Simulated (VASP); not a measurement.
All values below come from PBE GGA, VASP's PBE PAW potentials (set 64) (plane waves; VASP).

VASP input:

INCAR:
```
ALGO  =  Normal
NELMIN  =  4
LCHARG  =  .FALSE.
GGA  =  PE
LWAVE  =  .TRUE.
NSW  =  50   ! most ionic steps
IDIPOL  =  3
IBRION  =  2
ISMEAR  =  1
ISIF  =  2   ! forces and stress, cell fixed
EDIFFG  =  -0.03
LASPH  =  .TRUE.   ! aspherical one-centre terms
DIPOL  =  0.5 0.5 0.5
EDIFF  =  1E-5   ! SCF stop (eV)
SIGMA  =  0.1   ! width (eV)
LMAXMIX  =  4
LREAL  =  .FALSE.   ! projection in real space or not
LDIPOL  =  .TRUE.
PREC  =  Normal
NELM  =  100
ENCUT  =  400   ! plane-wave cut-off (eV)
SYSTEM  =  Sn(111) slab
```

File POSCAR:
```
Sn(111) slab
1.0
  4.7061299825   0.0000000000   0.0000000000
 -2.3530649912   4.0756283039   0.0000000000
  0.0000000000   0.0000000000  30.7549752770
Sn
8
Cartesian
 -0.0000023530   2.7170868945  10.0939981707
  2.3530673443   1.3585414094   9.1333665180
  0.0000000000   0.0000000000  13.9365247818
 -0.0000023530   2.7170868945  12.9758931291
  2.3530673443   1.3585414094  17.7790821479
  0.0000000000   0.0000000000  16.8184504952
 -0.0000023530   2.7170868945  21.6216087590
  2.3530673443   1.3585414094  20.6609771063
```

### KPOINTS
```
Automatic
0
Gamma
7 7 1
```

POTCAR, in this order: Sn_d (PBE.64 set). Program: vasp_std.

Unless said otherwise, spin-orbit coupling is left out, though it shifts the bands of the heavy elements here.

Q: What does the run give for the energy per atom (σ→0), band gap (on the k-mesh)?

A: 
```json
{
 "energy per atom (σ→0)": "-3.647 eV/atom",
 "band gap (on the k-mesh)": "none (metal, semimetal or under 0.01 eV)"
}
```

File OSZICAR:
```
...
DAV:   4    -0.291780421543E+02   -0.75347E-05   -0.56018E-05  1103   0.102E-01
   3 F= -.29178042E+02 E0= -.29177531E+02  d E =-.920708E-02
       N       E                     dE             d eps       ncg     rms          rms(c)
DAV:   1    -0.291778544831E+02    0.18014E-03   -0.16842E-01  1199   0.155E+00    0.677E-02
DAV:   2    -0.291783733217E+02   -0.51884E-03   -0.52461E-03  1484   0.398E-01    0.308E-02
DAV:   3    -0.291783836753E+02   -0.10354E-04   -0.10568E-04  1258   0.802E-02    0.260E-02
DAV:   4    -0.291783858272E+02   -0.21519E-05   -0.78335E-06   673   0.501E-02
   4 F= -.29178386E+02 E0= -.29177879E+02  d E =-.955075E-02
```

The cell is a thin slab with vacuum, built from Sn (diamond, grey tin, stable below 13 °C): (111) face, bare and unreconstructed (1×1), run without spin polarisation. The 1×1 cell leaves a dangling bond on each surface atom and can't show the reconstructions of a real surface, which can change the bands near the Fermi level.
